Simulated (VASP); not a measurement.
Data:

```
CELL_PARAMETERS angstrom
      4.59885     0.00000     0.00000
     -2.29942     3.98272     0.00000
      0.00000     0.00000     7.13155
ATOMIC_POSITIONS crystal
  Pb 0.00000 0.00000 0.00000
  I  0.33333 0.66667 0.26191
  I  0.66667 0.33333 0.73809
```

The numbers are results of SCAN meta-GGA, VASP's PBE PAW potentials (set 64) (plane waves; VASP 6.6.1), not measurements. Numerical set-up: 400 eV cut-off, 6×6×4 Γ-centred mesh, tetrahedra with Blöchl corrections, potentials Pb_d I.

Unless said otherwise, spin-orbit coupling is left out, though it shifts the bands of the heavy elements here.

Question: Give the energies of bands 8 to 17 at the high-symmetry points, in eV from the valence-band maximum.

Answer: 
| band | Γ | M | K | A | L | H |
|---|---|---|---|---|---|---|
| 8 | -7.08 | -7.62 | -7.72 | -6.92 | -7.65 | -7.71 |
| 9 | -1.05 | -2.86 | -2.43 | -1.77 | -3.23 | -2.84 |
| 10 | -0.97 | -2.26 | -2.43 | -1.08 | -1.81 | -2.84 |
| 11 | -0.97 | -1.99 | -2.24 | -1.08 | -1.66 | -2.54 |
| 12 | -0.84 | -1.43 | -1.47 | -0.69 | -1.21 | -0.73 |
| 13 | -0.84 | -0.72 | -1.47 | -0.69 | -1.03 | -0.73 |
| 14 | -0.68 | -0.36 | -0.61 | 0.00 | -0.65 | -0.09 |
| 15 | 2.76 | 3.19 | 4.48 | 2.54 | 3.54 | 3.68 |
| 16 | 3.52 | 3.93 | 4.48 | 3.37 | 4.00 | 3.68 |
| 17 | 3.52 | 4.89 | 4.74 | 3.38 | 4.30 | 4.38 |

The gap is direct, 2.54 eV, from the valence maximum at A to the conduction minimum at A.

The structure comes from a measured PbI2 entry (P-3m1) of the Crystallography Open Database, whose conditions weren't checked. It was relaxed first.
